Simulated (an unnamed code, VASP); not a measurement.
# Cross-check of ZrS2 (1T-ZrS2 monolayer) between VASP and the unnamed code

Wanted: the spread between two codes on one cell, functional and k mesh.

Main program and level: unnamed code; plane waves, with VASP 6.6.1 beside it; band structure at PBE with D3(BJ), band structure at PBE with D3(BJ), spin-orbit coupling and single point at PBE with D3(BJ).

### 1. Starting point

The cell holds 3 atoms: 1 Zr and 2 S. Its edges and angles: a = 3.642 Å, b = 3.642 Å, c = 22.000 Å, α = 90.0°, β = 90.0°, γ = 120.0°. Vacuum lies along c.

Coordinates:

```cif
data_structure
_symmetry_space_group_name_H-M 'P 1'
_symmetry_Int_Tables_number 1
_cell_length_a 3.6425
_cell_length_b 3.6425
_cell_length_c 22.0000
_cell_angle_alpha 90.000
_cell_angle_beta 90.000
_cell_angle_gamma 120.000
_cell_volume 252.78
loop_
_atom_site_label
_atom_site_type_symbol
_atom_site_fract_x
_atom_site_fract_y
_atom_site_fract_z
_atom_site_occupancy
Zr1 Zr 0.00000 0.00000 0.50000 1
S2 S 0.33333 0.66667 0.43353 1
S3 S 0.66667 0.33333 0.56647 1
```

### 2. VASP: band structure, PBE with D3(BJ)

The same path points are solved in both programs, so levels can be compared one by one.

Lines of VASP's logs that name or quote its potential files are left out.

File INCAR:

```
SYSTEM = ZrS2
PREC = Normal
ENCUT = 350
EDIFF = 1E-06
NELM = 120
ISMEAR = 0
SIGMA = 0.03
LREAL = .FALSE.
ALGO = Fast
GGA = PE
IVDW = 12
NBANDS = 18
LASPH = .TRUE.
LORBIT = 11
LWAVE = .FALSE.
LCHARG = .TRUE.
IDIPOL = 3
LDIPOL = .TRUE.
DIPOL = 0.5 0.5 0.5
LVHAR = .TRUE.
LVACPOTAV = .TRUE.
NEDOS = 1500
LELF = .TRUE.
```

File POSCAR:

```
ZrS2
1.0
    3.6424902635      0.0000000000      0.0000000000
   -1.8212451317      3.1544891012      0.0000000000
    0.0000000000      0.0000000000     22.0000000000
Zr S
1 2
Direct
    0.0000000000      0.0000000000      0.5000000000
    0.3333333333      0.6666666667      0.4335309668
    0.6666666667      0.3333333333      0.5664690332
```

File KPOINTS:

```
Automatic mesh
0
Gamma
9 9 1
0 0 0
```

File KPOINTS_OPT:

```
Line mode
14
Line-mode
Reciprocal
  0.00000000   0.00000000   0.00000000 GAMMA
  0.50000000   0.00000000   0.00000000 M

  0.50000000   0.00000000   0.00000000 M
  0.33333333   0.33333333   0.00000000 K

  0.33333333   0.33333333   0.00000000 K
  0.00000000   0.00000000   0.00000000 GAMMA
```

PAW data sets: Zr_sv and S (PBE family, release 64).

Command:

```console
$ mpirun -np 4 vasp_std
```

Numbers of over 12 decimals in the logs are rounded to 6 here.

Output:

```text
[banner, memory and clock lines left out]
running    4 mpi-ranks, on    1 nodes
 distrk:  each k-point on    4 cores,    1 groups
 distr:  one band on    1 cores,    4 groups

 POSCAR found type information on POSCAR ZrS
 POSCAR found :  2 types and       3 ions
 LDA part: xc-table for (Slater+PW92), standard interpolation
|                                                                             |
|           W    W    AA    RRRRR   N    N  II  N    N   GGGG   !!!           |
|           W    W   A  A   R    R  NN   N  II  NN   N  G    G  !!!           |
|           W    W  A    A  R    R  N N  N  II  N N  N  G       !!!           |
|           W WW W  AAAAAA  RRRRR   N  N N  II  N  N N  G  GGG   !            |
|           WW  WW  A    A  R   R   N   NN  II  N   NN  G    G                |
|           W    W  A    A  R    R  N    N  II  N    N   GGGG   !!!           |
|                                                                             |
|     The number of bands has been changed from the values supplied in        |
|     The orbitals not found in the WAVECAR file will be initialized with     |
|     random numbers, which is usually adequate. For correlated               |
|     calculations, however, you should redo the groundstate calculation.     |
|     I found NBANDS = 18. Now, NBANDS = 20.                                  |
|                                                                             |

 POSCAR, INCAR and KPOINTS ok, starting setup
 FFT: planning ... GRIDC
 FFT: planning ... GRID_SOFT
 FFT: planning ... GRID
 WAVECAR not read
 entering main loop
       N       E                     dE             d eps       ncg     rms          rms(c)
DAV:   1     0.123444195075E+03    0.12344E+03   -0.91256E+03   624   0.675E+02
DAV:   2    -0.882625774742E+01   -0.13227E+03   -0.12894E+03   644   0.187E+02
DAV:   3    -0.232479491195E+02   -0.14422E+02   -0.14365E+02   860   0.511E+01
DAV:   4    -0.235306757362E+02   -0.28273E+00   -0.28193E+00   668   0.748E+00
DAV:   5    -0.235435345378E+02   -0.12859E-01   -0.12853E-01   768   0.126E+00    0.162E+01
RMM:   6    -0.214490643511E+02    0.20945E+01   -0.36335E+00   574   0.928E+00    0.790E+00
RMM:   7    -0.214137195519E+02    0.35345E-01   -0.12798E+00   653   0.487E+00    0.331E+00
RMM:   8    -0.214261439890E+02   -0.12424E-01   -0.27066E-01   687   0.282E+00    0.645E-01
RMM:   9    -0.214206943434E+02    0.54496E-02   -0.11064E-01   741   0.148E+00    0.570E-01
RMM:  10    -0.214180970194E+02    0.25973E-02   -0.29624E-02   712   0.860E-01    0.256E-01
RMM:  11    -0.214205670424E+02   -0.24700E-02   -0.16044E-02   772   0.540E-01    0.407E-01
RMM:  12    -0.214192233948E+02    0.13436E-02   -0.71130E-03   701   0.467E-01    0.247E-02
RMM:  13    -0.214196438400E+02   -0.42045E-03   -0.30288E-03   810   0.236E-01    0.360E-02
RMM:  14    -0.214201516419E+02   -0.50780E-03   -0.12148E-03   806   0.132E-01    0.492E-02
RMM:  15    -0.214202485570E+02   -0.96915E-04   -0.51231E-04   858   0.728E-02    0.309E-02
RMM:  16    -0.214202906241E+02   -0.42067E-04   -0.20133E-04   827   0.464E-02    0.321E-02
RMM:  17    -0.214202979481E+02   -0.73240E-05   -0.90406E-05   733   0.297E-02    0.377E-02
RMM:  18    -0.214204529288E+02   -0.15498E-03   -0.37776E-05   755   0.256E-02    0.962E-03
RMM:  19    -0.214204935084E+02   -0.40580E-04   -0.19651E-05   773   0.204E-02    0.163E-02
RMM:  20    -0.214205089347E+02   -0.15426E-04   -0.10198E-05   647   0.123E-02    0.768E-03
RMM:  21    -0.214205279948E+02   -0.19060E-04   -0.53241E-06   608   0.983E-03    0.466E-03
RMM:  22    -0.214205317935E+02   -0.37987E-05   -0.18751E-06   520   0.620E-03    0.294E-03
WARNING in EDDRMM: call to ZHEGV failed, returncode =   6  3      2
RMM:  23    -0.214205338059E+02   -0.20124E-05   -0.19235E-06   491   0.529E-03    0.160E-03
RMM:  24    -0.214205342283E+02   -0.42243E-06   -0.88245E-07   445   0.410E-03
|                                                                             |
|           W    W    AA    RRRRR   N    N  II  N    N   GGGG   !!!           |
|           W    W   A  A   R    R  NN   N  II  NN   N  G    G  !!!           |
|           W    W  A    A  R    R  N N  N  II  N N  N  G       !!!           |
|           W WW W  AAAAAA  RRRRR   N  N N  II  N  N N  G  GGG   !            |
|           WW  WW  A    A  R   R   N   NN  II  N   NN  G    G                |
|           W    W  A    A  R    R  N    N  II  N    N   GGGG   !!!           |
|                                                                             |
|     Did not find any points to average over, which means that no vacuum     |
|     field-free region was found. Please increase the size of  your cell     |
|     in the dimension of the dipole correction to obtain accurate            |
|     workfunction values.                                                    |
|                                                                             |

   1 F= -.22159943E+02 E0= -.22159943E+02  d E =-.901365E-12
 Start KPOINTS_OPT (optional k-point list driver)
k-point batch [1-12\42]
       N       E                     dE             ncg
DAV:   1    -0.321722151275E+04   -0.60849E+04      632
DAV:   2    -0.475186924554E+04   -0.15346E+04      652
DAV:   3    -0.493913464582E+04   -0.18727E+03      844
DAV:   4    -0.494289802084E+04   -0.37634E+01      668
DAV:   5    -0.494304673229E+04   -0.14871E+00      752
DAV:   6    -0.494304858292E+04   -0.18506E-02      668
DAV:   7    -0.494304864821E+04   -0.65294E-04      756
DAV:   8    -0.494304864885E+04   -0.64378E-06      616
[...]
k-point batch [37-42\42]
       N       E                     dE             ncg
DAV:   1     0.161442033584E+04   -0.19372E+04      288
DAV:   2     0.717302376387E+03   -0.89712E+03      340
DAV:   3     0.612641606565E+03   -0.10466E+03      408
DAV:   4     0.609919532473E+03   -0.27221E+01      328
DAV:   5     0.609806297544E+03   -0.11323E+00      364
DAV:   6     0.609805165171E+03   -0.11324E-02      344
DAV:   7     0.609805130013E+03   -0.35159E-04      380
DAV:   8     0.609805129433E+03   -0.57969E-06      344
```

Hardware: 4 MPI ranks of AMD EPYC 7R43 (Zen 3), shared host.

From OUTCAR (step 2):

```text
ion  position               nearest neighbor table
   1  0.000  0.000  0.500-   2 2.56   3 2.56   2 2.56   3 2.56   3 2.56   2 2.56
   2  0.333  0.667  0.434-   1 2.56   1 2.56   1 2.56
   3  0.667  0.333  0.566-   1 2.56   1 2.56   1 2.56

  LATTYP: Found a hexagonal cell.
 ALAT       =     3.6424902635
 C/A-ratio  =     6.0398239689

 Subroutine GETGRP returns: Found 12 space group operations
 (whereof 12 operations were pure point group operations)

The static configuration has the point symmetry D_3d.

 Found     12 irreducible k-points:

   k-points           NKPTS =     12   k-points in BZ     NKDIM =     12   number of bands    NBANDS=     20

   dimension x,y,z NGX =    18 NGY =   18 NGZ =  108
   dimension x,y,z NGXF=    36 NGYF=   36 NGZF=  216

   ENCUT  =  350.0 eV  25.72 Ry    5.07 a.u.   5.56  5.56 33.56*2*pi/ulx,y,z

   NELECT =      24.0000    total number of electrons

 k-points in reciprocal lattice and weights: Automatic mesh
   0.00000000  0.00000000  0.00000000       0.012
   0.11111111 -0.00000000  0.00000000       0.074
   0.22222222  0.00000000  0.00000000       0.074
   0.33333333 -0.00000000  0.00000000       0.074
   0.44444444  0.00000000  0.00000000       0.074
   0.11111111  0.11111111  0.00000000       0.074
   0.22222222  0.11111111  0.00000000       0.148
   0.33333333  0.11111111  0.00000000       0.148
   0.44444444  0.11111111  0.00000000       0.074
   0.22222222  0.22222222  0.00000000       0.074
   0.33333333  0.22222222  0.00000000       0.148
   0.33333333  0.33333333  0.00000000       0.025

 dipolmoment           0.000000      0.000000      0.000000 electrons x Angstroem

 average (electrostatic) potential at core
       1 -87.2626       2 -93.7850       3 -93.7850

 E-fermi :  -3.3076

 k-point     1 :       0.0000    0.0000    0.0000
  band No.  band energies     occupation
    ...
      8      -6.0509      2.00000
      9      -6.0509      2.00000
     10      -4.3454      2.00000
     11      -3.4416      2.00000
     12      -3.4416      2.00000
     13      -1.7593      0.00000
     14      -1.7593      0.00000
     15      -0.8919      0.00000
     16       1.7772      0.00000
     17       1.7774      0.00000
    ...

 k-point     2 :       0.1111   -0.0000    0.0000
  band No.  band energies     occupation
    ...
      8      -6.3090      2.00000
      9      -5.9775      2.00000
     10      -4.2168      2.00000
     11      -4.0675      2.00000
     12      -3.7697      2.00000
     13      -1.6939      0.00000
     14      -1.3525      0.00000
     15      -0.7104      0.00000
     16       1.2616      0.00000
     17       1.7077      0.00000
    ...

 k-point     3 :       0.2222    0.0000    0.0000
  band No.  band energies     occupation
    ...
      8      -6.5383      2.00000
      9      -5.8349      2.00000
     10      -5.4789      2.00000
     11      -4.2200      2.00000
     12      -3.9032      2.00000
     13      -1.9016      0.00000
     14      -0.7093      0.00000
     15      -0.3168      0.00000
     16       1.0567      0.00000
     17       1.6959      0.00000
    ...

 Edisp (eV)   -0.73941

  Total       0.00484     0.00484    -0.11092     0.00000    -0.00000    -0.00000
  in kB       0.03069     0.03069    -0.70305     0.00000    -0.00000    -0.00000
  external pressure =       -0.21 kB  Pullay stress =        0.00 kB

  energy-cutoff  :      350.00
  volume of cell :      252.78
      direct lattice vectors                 reciprocal lattice vectors
     3.642490264  0.000000000  0.000000000     0.274537453  0.158504272  0.000000000
    -1.821245132  3.154489101  0.000000000     0.000000000  0.317008545  0.000000000
     0.000000000  0.000000000 22.000000000     0.000000000  0.000000000  0.045454545

 POSITION                                       TOTAL-FORCE (eV/Angst)
 -----------------------------------------------------------------------------------
      0.00000      0.00000     11.00000        -0.000000      0.000000      0.000000
     -0.00000      2.10299      9.53768        -0.000000      0.000000     -0.004432
      1.82125      1.05150     12.46232         0.000000     -0.000000      0.004432
 -----------------------------------------------------------------------------------
    total drift:                                0.000000      0.000000      0.000000

  FREE ENERGIE OF THE ION-ELECTRON SYSTEM (eV)
  ---------------------------------------------------
  free  energy   TOTEN  =       -22.1599425159 eV

  energy  without entropy=      -22.1599425159  energy(sigma->0) =      -22.15994252

 vacuum level on the upper side and lower side of the slab         2.938         2.938

 total charge
# of ion       s       p       d       tot
------------------------------------------
    1        2.172   6.025   1.443   9.640
    2        1.345   2.414   0.000   3.759
    3        1.345   2.414   0.000   3.759
--------------------------------------------------
tot          4.862  10.854   1.443  17.158

[... 3 further parts left out ...]
```

(Continued in part 2 of 3.)

[Lines on the potential files, build, host, timing and source positions are cut from VASP's logs without a mark.]

[Logs are printed without paths, hosts, clocks, repeated set-up lines and the standing remarks that a program may print on its own settings, such as how far it seeks lower states.]

[Hosts, paths, dates, database ids (printed as entryN), source tags and the programs' standing remarks are cut or masked in the printed files.]
